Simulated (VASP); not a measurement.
# Settings for BH: molecular dynamics at constant energy

BH, molecule in box, 2 atoms in the cell. PBE, molecular dynamics; PAW potentials B, H (PBE set). VASP 6.6.1.

Wanted: spread of the conserved energy within 1 meV/atom.

Ensemble: NVE; Temperature set (K): 1000; Hydrogen mass (amu): natural.

POSCAR:
```
BH
1.0
    9.0000000000      0.0000000000      0.0000000000
    0.0000000000      9.0000000000      0.0000000000
    0.0000000000      0.0000000000     11.0000000000
B H
1 1
Direct
    0.5014444400      0.5023333300      0.4470727300
    0.5014444400      0.5023333300      0.5591090900
```

## Time step (fs)

| Time step (fs) | Spread of the conserved energy (meV/atom) | Time (s) |
|---|---|---|
| 3 | 39.0 | 32 |
| 2 | 8.7 | 47 |
| 1.5 | 4.1 | 49 |
| 1 | 1.5 | 53 |
| 0.75 | 0.9 | 67 |
| 0.5 | 0.4 | 70 |
| 0.25 (reference) | 0.1 | 136 |

Chosen: 0.75, the loosest value from which every tighter one stays within the tolerance.

## All choices together

| Input | Spread of the conserved energy (meV/atom) | Time (s) |
|---|---|---|
| chosen settings | 0.9 | 67 |
| reference settings throughout | 0.1 | 136 |

The tolerance is met.

## The input

INCAR:
```
GGA = PE
PREC = Normal
ENCUT = 320
EDIFF = 1E-6
NELMIN = 4
NELM = 60
ALGO = Normal
LREAL = Auto
LASPH = True
ISMEAR = 0
SIGMA = 0.05
ISYM = 0
LWAVE = False
LCHARG = False
IBRION = 0
NSW = 53
POTIM = 0.75
TEBEG = 1000
MDALGO = 1
ANDERSEN_PROB = 0.0
ISIF = 0
RANDOM_SEED = 692649 0 0
NCORE = 4
```

KPOINTS:
```
k-points
0
Gamma
  1 1 1
```

Commands:
```
cat potpaw_PBE.64/B/POTCAR potpaw_PBE.64/H/POTCAR > POTCAR
mpirun -np 4 vasp_gam > vasp.out
```

Limits: 40 fs of 2 atoms are too short for converged averages.

The chosen input took VASP 6.6.1 67 s on 4 cores (Intel Xeon Platinum 8259CL @ 2.50GHz (Skylake/Cascade Lake)), a shared host.

## An input that fails: time step far too long

It runs to its end, but gives no usable result.

Changed tags against the starting input:
```
- NSW = 80
- POTIM = 0.5
+ NSW = 20
+ POTIM = 5
```
